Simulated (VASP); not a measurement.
ZnSe (zinc blende): the PBEsol gap over mesh and path against the volume, with the cell scaled uniformly; PBEsol's own equilibrium is at 22.361 Å³/atom. VASP (PAW), 400 eV cut-off, 9×9×9 Γ-centred mesh, Gaussian smearing of 0.050 eV, potentials Zn Se.  Fit the value as a straight line in ln V.

```tsv
V (Å³/atom)	PBEsol gap over mesh and path (eV)
20.348	1.633
21.019	1.494
21.69	1.364
22.361	1.240
23.031	1.123
23.702	1.012
```

Task: Fit the rows as the text says and predict the value at 19.677.

Result: The slope against ln V is -4.07 eV, the volume deformation potential of this gap. The line misses the rows by up to 0.005 and gives 1.764 at 19.677. The run gave 1.779, +0.015 from the line.

Left out are failed runs and those whose mesh is unfit for this quantity.

The compound is ZnSe in the zinc blende structure.
